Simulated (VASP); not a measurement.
All values below come from PBE GGA, VASP's PBE PAW potentials (set 64) (plane waves; VASP).

A VASP calculation is set up with these files.

File KPOINTS:
```
kpoints
0
Gamma
  5 5 1
0 0 0
```

POSCAR:
```
TiN on Cu
1.0
  5.1929180000   0.0000000000   0.0000000000
 -2.5964590000   4.4971990000   0.0000000000
  0.0000000000   0.0000000000  29.4726160000
Cu N Ti
16 9 9
Cart
 -0.0005032709   0.0014667997   7.4356255066
  0.0031533761   1.4976187590   9.5017786740
  1.2982269035   0.7495346657  11.5834541959
  2.5964336160   4.4897985514  13.7184573160
  3.8946885000   2.2485995000   7.4544653841
 -1.2985499550   3.7511160262   9.5017786740
  0.0201313507   3.0105338406  11.5428672383
  3.8946885000   2.2485995000  13.5080913675
 -0.0010186506   4.4960297552   7.4356255066
  2.5936338698   1.4970592166   9.5017786740
  3.8953573626   0.7258983183  11.5428672383
  2.6028806686   0.0036782406  13.7184573160
  1.2997514207   2.2483019455   7.4356255066
  1.2982320965   3.7476643343   9.4729220770
  2.5756509965   3.0093708388  11.5428672383
  1.2918332162   2.2523217075  13.7184573160
  3.0295356204   0.7498793383  21.8762323187
  1.2982269035   0.7495346657  19.5358568368
  2.1648166470   2.2484576161  17.1121697348
  3.0293352327   3.7472039681  21.8762323187
  1.2982320965   3.7476643343  19.5354009691
 -0.4331706984   0.7505574412  17.1121697348
  0.4322766462   2.2487151940  21.8762323187
  3.8946885000   2.2485995000  19.5338508568
 -0.4334164486   3.7467834427  17.1121697348
  2.1628646397   2.2484348373  21.0633558363
  3.0297804470   0.7498766899  18.3842035943
  1.2982269035   0.7495346657  15.9773198239
 -0.4321749678   0.7488783427  21.0633558363
  3.0292105263   3.7469932663  18.3842035943
  1.2982320965   3.7476643343  15.9733337764
 -0.4324601719   3.7484853200  21.0633558363
  0.4321565267   2.2489285439  18.3842035943
  3.8946885000   2.2485995000  15.9707627209
```

**INCAR**
```
LDIPOL=.TRUE.
SIGMA=0.1   ! width (eV)
LMAXMIX=4
LASPH=.TRUE.   ! aspherical one-centre terms
SYMPREC=1E-4
NELM=100
ALGO=Normal
NELMIN=4
ISMEAR=1
SYSTEM=TiN on Cu
LORBIT=11
LREAL=Auto   ! projection in real space or not
PREC=Normal
ENCUT=450   ! plane-wave cut-off (eV)
IDIPOL=3
GGA=PE   ! PBE
DIPOL=0.5 0.5 0.5
LWAVE=.FALSE.
EDIFF=1E-6
LCHARG=.FALSE.
LVHAR=.TRUE.
```

POTCAR, in this order: Cu N Ti (PBE.64 set). Program: vasp_std. Read from the step before: WAVECAR.

Question: What will the output report for the number of irreducible k-points (NKPTS), largest plane-wave count, number of space-group operations, FFT grid (NGX, NGY, NGZ)?

Answer: 
```yaml
number of irreducible k-points (NKPTS): 5
largest_plane_wave_count: 14979
number_of_space_group_operations: 3
FFT grid (NGX, NGY, NGZ): 28 × 28 × 160
```

The cell is a stack of two materials on one in-plane lattice.
